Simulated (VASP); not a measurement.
Computed with PBE GGA, VASP's PBE PAW potentials (set 64) (plane waves; VASP).

VASP ran on this input.

INCAR:
```
# general
SYSTEM  = ZrS2
PREC    = Accurate
ENCUT   = 300
LREAL   = .FALSE.
LASPH   = .TRUE.

# electronic loop
EDIFF   = 1E-6
NELM    = 100
ALGO    = Normal
LMAXMIX = 4

# smearing
ISMEAR  = 0
SIGMA   = 0.01

# functional
GGA     = PE

# ions
ISIF    = 2

# output
LWAVE   = .FALSE.
LCHARG  = .FALSE.
```

**KPOINTS**
```
Automatic mesh
0
Gamma
 8 8 5
```

**POSCAR**
```
ZrS2
1.0
  3.6895410000   0.0000000000   0.0000000000
 -1.8447710000   3.1952370000   0.0000000000
  0.0000000000   0.0000000000   6.0380710000
Zr S
1 2
direct
  0.0000000000   0.0000000000   0.0000000000
  0.6666670000   0.3333330000   0.7620900000
  0.3333330000   0.6666670000   0.2379100000
```

POTCAR, in this order: Zr_sv S (PBE.64 set). Program: vasp_std.

What VASP printed:

### OSZICAR
```
       N       E                     dE             d eps       ncg     rms          rms(c)
DAV:   1     0.125967642344E+03    0.12597E+03   -0.91669E+03  1304   0.918E+02
DAV:   2    -0.170932395474E+02   -0.14306E+03   -0.14107E+03  1704   0.255E+02
DAV:   3    -0.234866712602E+02   -0.63934E+01   -0.63861E+01  2232   0.530E+01
DAV:   4    -0.235875227320E+02   -0.10085E+00   -0.10084E+00  1792   0.625E+00
DAV:   5    -0.235906654111E+02   -0.31427E-02   -0.31425E-02  2056   0.818E-01    0.163E+01
DAV:   6    -0.214678335916E+02    0.21228E+01   -0.87846E+00  1512   0.164E+01    0.823E+00
DAV:   7    -0.214119594473E+02    0.55874E-01   -0.63230E-01  2000   0.465E+00    0.376E+00
DAV:   8    -0.214144895102E+02   -0.25301E-02   -0.81269E-02  1792   0.188E+00    0.687E-01
DAV:   9    -0.214151512679E+02   -0.66176E-03   -0.10581E-02  1712   0.668E-01    0.426E-01
DAV:  10    -0.214153445169E+02   -0.19325E-03   -0.16996E-03  2048   0.285E-01    0.148E-01
DAV:  11    -0.214153506893E+02   -0.61723E-05   -0.14228E-04  1736   0.761E-02    0.501E-02
DAV:  12    -0.214153810918E+02   -0.30403E-04   -0.55379E-05  1584   0.482E-02    0.275E-02
DAV:  13    -0.214153817583E+02   -0.66650E-06   -0.16422E-06  1512   0.742E-03
   1 F= -.21415382E+02 E0= -.21415382E+02  d E =-.226162E-21
```

File OUTCAR:
```
------------------------ aborting loop because EDIFF is reached ----------------------------------------
  FORCE on cell =-STRESS in cart. coord.  units (eV):
  Direction    XX          YY          ZZ          XY          YZ          ZX
  --------------------------------------------------------------------------------------
  Total       -0.0213421     -0.0213421      0.4360512      0.0000000      0.0000000     -0.0000000
  in kB       -0.4803682     -0.4803685      9.8146420      0.0000001      0.0000000     -0.0000000
  external PRESSURE =       2.9513018 kB  Pullay stress =       0.0000000 kB
  volume of cell :       71.18
      direct lattice vectors                 reciprocal lattice vectors
     3.689541000  0.000000000  0.000000000     0.271036424  0.156482957  0.000000000
    -1.844771000  3.195237000  0.000000000     0.000000000  0.312965830  0.000000000
     0.000000000  0.000000000  6.038071000     0.000000000  0.000000000  0.165615807
 POSITION                                       TOTAL-FORCE (eV/Angst)
 -----------------------------------------------------------------------------------
      0.00000      0.00000      0.00000         0.000000      0.000000      0.000000
      1.84477      1.06508      4.60155         0.000000     -0.000000     -0.089313
     -0.00000      2.13016      1.43652        -0.000000      0.000000      0.089313
 -----------------------------------------------------------------------------------
    total drift:                               -0.000000      0.000000      0.000000
  FREE ENERGIE OF THE ION-ELECTRON SYSTEM (eV)
  ---------------------------------------------------
  free  energy   TOTEN  =       -21.4153817583 eV

  energy  without entropy=      -21.4153817583  energy(sigma->0) =      -21.41538176
```
(Selected blocks of OUTCAR.)

At this cut-off the stress carries a Pulay error, which pulls relaxed volumes low.

The structure comes from a computed database's ZrS2 entry; how it stands against other phases isn't given here. The cell was not relaxed at this level, and its volume differs by -5.9 % from the start's.
